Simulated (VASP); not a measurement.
# VASP 6.6.1, LDA single-point calculation, KLaSe₂ (I-III-VI2 or I-V-VI2 ordering on rocksalt lattice)

INCAR

```
LREAL = .FALSE.
NBANDS = 24
LASPH = .TRUE.
LWAVE = .FALSE.
NELM = 120
ENCUT = 520
NSW = 0
GGA = CA
ISMEAR = 0
LCHARG = .FALSE.
ISIF = 2
EDIFF = 1E-7
SIGMA = 0.01
IBRION = -1
PREC = Accurate
```

KPOINTS

```
KPOINTS created by Atomic Simulation Environment
0
Gamma
6 6 6
0 0 0
```

KPOINTS_OPT

```
special points
9
Reciprocal
0.0000000000 0.0000000000 0.0000000000 1
0.5000000000 0.0000000000 0.0000000000 1
0.5000000000 0.1855923684 -0.1855923684 1
0.8144076316 0.5000000000 0.1855923684 1
0.5000000000 0.5000000000 0.5000000000 1
0.3427961842 0.0000000000 -0.3427961842 1
0.6572038158 0.3427961842 0.0000000000 1
0.5000000000 0.5000000000 0.0000000000 1
0.6572038158 0.6572038158 0.1855923684 1
```

POSCAR

```
K  La Se
 1.0000000000000000
     2.2194648416469307    1.2814086237652200    7.6052941760692301
    -2.2194648416469307    1.2814086237652200    7.6052941760692301
    -0.0000000000000000   -2.5628172475800768    7.6052941760608661
 K   La  Se
   1   1   2
Cartesian
  2.2194648416469307  1.2814086237652202  7.6052941760692292
 -0.0000000000000000 -0.0000000000248180 11.4079412640996640
 -0.0000000000000000 -0.0000000000118074  5.4274736575903546
  0.0000000000000000 -0.0000000000378285 17.3884088706089734
```

VASP ran with the recommended LDA PAW datasets (32 valence electrons in the cell).

Command

```
mpirun -np 1 vasp_std
```

From OUTCAR

```
k-points           NKPTS =     32   k-points in BZ     NKDIM =     32   number of bands    NBANDS=     24

   NELECT =      32.0000    total number of electrons

   dimension x,y,z NGX =    60 NGY =   60 NGZ =   60
   dimension x,y,z NGXF=   120 NGYF=  120 NGZF=  120

  energy-cutoff  :      520.00
  volume of cell :      129.78
      direct lattice vectors                 reciprocal lattice vectors
     2.219464842  1.281408624  7.605294176     0.225279532  0.130065198  0.043829118
    -2.219464842  1.281408624  7.605294176    -0.225279532  0.130065198  0.043829118
     0.000000000 -2.562817248  7.605294176     0.000000000 -0.260130396  0.043829118

 k-points in reciprocal lattice and weights: KPOINTS created by Atomic Simulation Env
   0.00000000  0.00000000  0.00000000       0.005
   0.16666667  0.00000000 -0.00000000       0.028
   0.33333333  0.00000000 -0.00000000       0.028
   0.50000000  0.00000000 -0.00000000       0.014
   0.16666667  0.16666667 -0.00000000       0.028
   0.33333333  0.16666667  0.00000000       0.056
   0.50000000  0.16666667  0.00000000       0.056
  -0.33333333  0.16666667  0.00000000       0.056
   ...

 E-fermi :   2.0973

 k-point     1 :       0.0000    0.0000    0.0000
  band No.  band energies     occupation
      1     -29.3540      2.00000
      2     -26.6279      2.00000
      3     -13.3590      2.00000
      4     -13.0018      2.00000
      5     -13.0018      2.00000
      6     -10.4498      2.00000
      7     -10.3447      2.00000
      8     -10.3447      2.00000
      9      -9.1475      2.00000
     10      -8.3268      2.00000
     11      -0.3810      2.00000
     12       0.6071      2.00000
     13       0.6071      2.00000
     14       1.7692      2.00000
     15       1.9616      2.00000
     16       1.9616      2.00000
     17       4.9807      0.00000
     18       5.1483      0.00000
     19       5.1483      0.00000
     20       5.1697      0.00000
     21       5.1859      0.00000
     22       5.1860      0.00000
     23       5.3085      0.00000
     24       5.5570      0.00000

 k-point     2 :       0.1667    0.0000   -0.0000
  band No.  band energies     occupation
      1     -29.3487      2.00000
      2     -26.6261      2.00000
      3     -13.3143      2.00000
      4     -13.1333      2.00000
      5     -13.0209      2.00000
      6     -10.4356      2.00000
      7     -10.3937      2.00000
      8     -10.3517      2.00000
      9      -8.9454      2.00000
     10      -8.4440      2.00000
     11      -0.1152      2.00000
     12       0.5177      2.00000
     13       0.7017      2.00000
     14       1.2120      2.00000
     15       1.7860      2.00000
     16       1.8424      2.00000
     17       4.7567      0.00000
     18       5.0788      0.00000
     19       5.1056      0.00000
     20       5.1699      0.00000
     21       5.2097      0.00000
     22       5.3304      0.00000
     23       5.3742      0.00000
     24       5.3764      0.00000

 k-point     3 :       0.3333    0.0000   -0.0000
  band No.  band energies     occupation
      1     -29.3380      2.00000
      2     -26.6226      2.00000
      3     -13.3833      2.00000
      4     -13.2053      2.00000
      5     -13.0588      2.00000
      6     -10.4876      2.00000
      7     -10.3926      2.00000
      8     -10.3655      2.00000
      9      -8.7591      2.00000
     10      -8.4970      2.00000
     11       0.0731      2.00000
     12       0.3763      2.00000
     13       0.8158      2.00000
     14       0.8426      2.00000
     15       1.5817      2.00000
     16       1.5892      2.00000
     17       4.6117      0.00000
     18       5.0384      0.00000
     19       5.0506      0.00000
     20       5.1392      0.00000
     21       5.1599      0.00000
     22       5.1758      0.00000
     23       5.2779      0.00000
     24       5.4023      0.00000

 k-point     4 :       0.5000    0.0000   -0.0000
  band No.  band energies     occupation
      1     -29.3326      2.00000
      2     -26.6208      2.00000
      3     -13.4899      2.00000
      4     -13.1556      2.00000
      5     -13.0775      2.00000
      6     -10.5336      2.00000
      7     -10.3724      2.00000
      8     -10.3700      2.00000
      9      -8.8197      2.00000
     10      -8.3819      2.00000
     11      -0.1863      2.00000
     12       0.7306      2.00000
     13       0.7982      2.00000
     14       0.8158      2.00000
     15       1.3007      2.00000
     16       1.5698      2.00000
     17       4.5881      0.00000
     18       5.0053      0.00000
     19       5.0337      0.00000
     20       5.0933      0.00000
     21       5.1424      0.00000
     22       5.1817      0.00000
     23       5.2795      0.00000
     24       5.4207      0.00000

 k-point     5 :       0.1667    0.1667   -0.0000
  band No.  band energies     occupation
      1     -29.3487      2.00000
      2     -26.6261      2.00000
      3     -13.3140      2.00000
      4     -13.1335      2.00000
      5     -13.0209      2.00000
      6     -10.4416      2.00000
      7     -10.3908      2.00000
      8     -10.3516      2.00000
      9      -8.9249      2.00000
     10      -8.4628      2.00000
     11      -0.0630      2.00000
     12       0.4941      2.00000
     13       0.7239      2.00000
     14       1.1800      2.00000
     15       1.7482      2.00000
     16       1.8185      2.00000
     17       4.7379      0.00000
     18       5.0712      0.00000
     19       5.1049      0.00000
     20       5.1745      0.00000
     21       5.2053      0.00000
     22       5.3108      0.00000
     23       5.3736      0.00000
     24       5.3992      0.00000

 k-point     6 :       0.3333    0.1667    0.0000
  band No.  band energies     occupation
      1     -29.3407      2.00000
      2     -26.6235      2.00000
      3     -13.2920      2.00000
      4     -13.2473      2.00000
      5     -13.0713      2.00000
      6     -10.4481      2.00000
      7     -10.4130      2.00000
      8     -10.3673      2.00000
      9      -8.6771      2.00000
     10      -8.6080      2.00000
     11       0.2650      2.00000
     12       0.3279      2.00000
     13       0.6137      2.00000
     14       1.0448      2.00000
     15       1.3543      2.00000
     16       1.7626      2.00000
     17       4.7380      0.00000
     18       4.9479      0.00000
     19       5.0995      0.00000
     20       5.1310      0.00000
     21       5.1822      0.00000
     22       5.2063      0.00000
     23       5.2839      0.00000
     24       5.6504      0.00000

 k-point     7 :       0.5000    0.1667    0.0000
  band No.  band energies     occupation
      1     -29.3326      2.00000
      2     -26.6208      2.00000
      3     -13.4231      2.00000
      4     -13.1781      2.00000
      5     -13.1365      2.00000
      6     -10.5005      2.00000
      7     -10.3988      2.00000
      8     -10.3690      2.00000
      9      -8.7247      2.00000
     10      -8.4723      2.00000
     11       0.0528      2.00000
     12       0.3770      2.00000
     13       0.8362      2.00000
     14       1.0190      2.00000
     15       1.2066      2.00000
     16       1.4702      2.00000
     17       4.7378      0.00000
     18       4.9265      0.00000
     19       5.0453      0.00000
     20       5.1149      0.00000
     21       5.1516      0.00000
     22       5.1861      0.00000
     23       5.2609      0.00000
     24       5.6387      0.00000

 k-point     8 :      -0.3333    0.1667    0.0000
  band No.  band energies     occupation
      1     -29.3326      2.00000
      2     -26.6208      2.00000
      3     -13.4231      2.00000
      4     -13.1777      2.00000
      5     -13.1368      2.00000
      6     -10.4991      2.00000
      7     -10.4005      2.00000
      8     -10.3689      2.00000
      9      -8.7335      2.00000
     10      -8.4630      2.00000
     11      -0.0013      2.00000
     12       0.4781      2.00000
     13       0.8719      2.00000
     14       0.9665      2.00000
     15       1.1847      2.00000
     16       1.4409      2.00000
     17       4.7820      0.00000
     18       4.9463      0.00000
     19       5.0416      0.00000
     20       5.1052      0.00000
     21       5.1542      0.00000
     22       5.1829      0.00000
     23       5.2590      0.00000
     24       5.6657      0.00000

 ...

  Total       -2.3866649     -2.3866649     -2.2383613      0.0000000     -0.0000000      0.0000000
  in kB      -29.4644842    -29.4644842    -27.6336075      0.0000000     -0.0000000      0.0000000
  external PRESSURE =     -28.8541920 kB  Pullay stress =       0.0000000 kB

 POSITION                                       TOTAL-FORCE (eV/Angst)
 -----------------------------------------------------------------------------------
      0.00000      0.00000      0.00000        -0.000000     -0.000000      0.000000
      0.00000     -0.00000     11.40794         0.000000     -0.000000     -0.000000
      0.00000     -0.00000      5.42747        -0.000000      0.000000     -0.235143
      0.00000     -0.00000     17.38841        -0.000000     -0.000000      0.235143
 -----------------------------------------------------------------------------------
    total drift:                               -0.000000     -0.000000      0.000000

  FREE ENERGIE OF THE ION-ELECTRON SYSTEM (eV)
  ---------------------------------------------------
  free  energy   TOTEN  =       -22.2412949876 eV

  energy  without entropy=      -22.2412949876  energy(sigma->0) =      -22.24129499
```

```
gap between bands v and c : 2.16 eV
least direct gap          : 2.49 eV
pressure                  : -2.9 GPa
largest force             : 0.24 eV/Å
```

Band v is the last that the valence electrons fill when counted band by band, and c is the next.

The run took about 4.5 min on one core of a shared host (Intel Xeon Platinum 8488C) and held 0.46 GiB at most.
